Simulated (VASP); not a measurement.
Level of theory: r2SCAN meta-GGA, VASP's PBE PAW potentials (set 64) (plane waves; VASP).

VASP input:

**KPOINTS**
```
Regular mesh
0
Gamma
8 8 8
0 0 0
```

POSCAR:
```
Si
1
   -0.0000000000     2.5419133919     2.5419133919
    2.5419133919     0.0000000000     2.5419133919
    2.5419133919     2.5419133919    -0.0000000000
Si
2
Direct
  0.0000000000   0.0000000000   0.0000000000
  0.2500000000   0.2500000000   0.2500000000
```

**INCAR**
```
! general
SYSTEM  = Si
PREC    = Accurate
ENCUT   = 480
LREAL   = F
LASPH   = T

! electronic loop
EDIFF   = 1E-7
NELM    = 100
ALGO    = Normal
LMIXTAU = T

! smearing
ISMEAR  = 0
SIGMA   = 0.05

! functional
METAGGA = R2SCAN

! ions
IBRION  = 2
NSW     = 40
ISIF    = 3
EDIFFG  = -0.01
PSTRESS = 300

! output
LWAVE   = F
LCHARG  = F
```

POTCAR, in this order: Si (PBE.64 set). Program: vasp_std.

The resulting files:

OSZICAR:
```
       N       E                     dE             d eps       ncg     rms          rms(c)
DAV:   1     0.138248393512E+01    0.13825E+01   -0.32754E+03   464   0.747E+02
DAV:   2    -0.179115677317E+02   -0.19294E+02   -0.18875E+02   720   0.876E+01
DAV:   3    -0.181484391550E+02   -0.23687E+00   -0.23687E+00   552   0.123E+01
DAV:   4    -0.181495001622E+02   -0.10610E-02   -0.10610E-02   784   0.902E-01
DAV:   5    -0.181495008805E+02   -0.71835E-06   -0.71825E-06   592   0.185E-02    0.760E+00
DAV:   6    -0.169973863139E+02    0.11521E+01   -0.20502E-01   552   0.378E+00    0.556E+00
DAV:   7    -0.181235048997E+02   -0.11261E+01   -0.10012E+00   472   0.526E+00    0.103E+00
DAV:   8    -0.164976507012E+02    0.16259E+01   -0.85579E-01   488   0.548E+00    0.160E+00
DAV:   9    -0.169508401432E+02   -0.45319E+00   -0.39333E-01   464   0.409E+00    0.203E-01
DAV:  10    -0.169627969308E+02   -0.11957E-01   -0.14365E-02   600   0.967E-01    0.109E-01
DAV:  11    -0.169625113842E+02    0.28555E-03   -0.24924E-03   496   0.414E-01    0.720E-02
DAV:  12    -0.169632675210E+02   -0.75614E-03   -0.18460E-04   592   0.141E-01    0.303E-02
DAV:  13    -0.169635733132E+02   -0.30579E-03   -0.59442E-04   480   0.248E-01    0.267E-02
DAV:  14    -0.169637002351E+02   -0.12692E-03   -0.11981E-04   504   0.891E-02    0.138E-02
DAV:  15    -0.169637018978E+02   -0.16627E-05   -0.42110E-06   640   0.265E-02    0.764E-03
DAV:  16    -0.169637009812E+02    0.91659E-06   -0.22357E-06   520   0.192E-02    0.419E-03
DAV:  17    -0.169637023035E+02   -0.13223E-05   -0.67187E-07   528   0.105E-02    0.344E-03
DAV:  18    -0.169637024905E+02   -0.18699E-06   -0.45351E-07   560   0.536E-03    0.883E-04
DAV:  19    -0.169637023394E+02    0.15112E-06   -0.23433E-08   264   0.207E-03    0.234E-04
DAV:  20    -0.169637023826E+02   -0.43216E-07   -0.63556E-09   272   0.956E-04
   1 F= -.10813025E+02 E0= -.10813025E+02  d E =-.108130E+02
```

File OUTCAR:
```
------------------------ aborting loop because EDIFF is reached ----------------------------------------
  FORCE on cell =-STRESS in cart. coord.  units (eV):
  Direction    XX          YY          ZZ          XY          YZ          ZX
  --------------------------------------------------------------------------------------
  Total        6.1535950      6.1535950      6.1535950     -0.0000000      0.0000000     -0.0000000
  in kB      300.1423272    300.1423272    300.1423272     -0.0000000      0.0000000     -0.0000000
  external PRESSURE =       0.1423272 kB  Pullay stress =     300.0000000 kB
  volume of cell :       32.85
      direct lattice vectors                 reciprocal lattice vectors
     0.000000000  2.541913392  2.541913392    -0.196702217  0.196702217  0.196702217
     2.541913392  0.000000000  2.541913392     0.196702217 -0.196702217  0.196702217
     2.541913392  2.541913392  0.000000000     0.196702217  0.196702217 -0.196702217
 POSITION                                       TOTAL-FORCE (eV/Angst)
 -----------------------------------------------------------------------------------
      0.00000      0.00000      0.00000        -0.000000     -0.000000     -0.000000
      1.27096      1.27096      1.27096         0.000000      0.000000      0.000000
 -----------------------------------------------------------------------------------
    total drift:                                0.000000      0.000000     -0.000000
  FREE ENERGIE OF THE ION-ELECTRON SYSTEM (eV)
  ---------------------------------------------------
  free  energy   TOTEN  =       -16.9637023826 eV

  energy  without entropy=      -16.9637023826  energy(sigma->0) =      -16.96370238
  enthalpy is  TOTEN    =       -10.8130254577 eV   P V=        6.1506769248

 reached required accuracy - stopping structural energy minimisation
```
(Selected blocks of OUTCAR.)

The compound is Si in the diamond structure. It was relaxed first under an external pressure of 30 GPa. At this pressure the diamond structure is hypothetical: real silicon has already transformed to denser, metallic phases, which this relaxation doesn't explore.
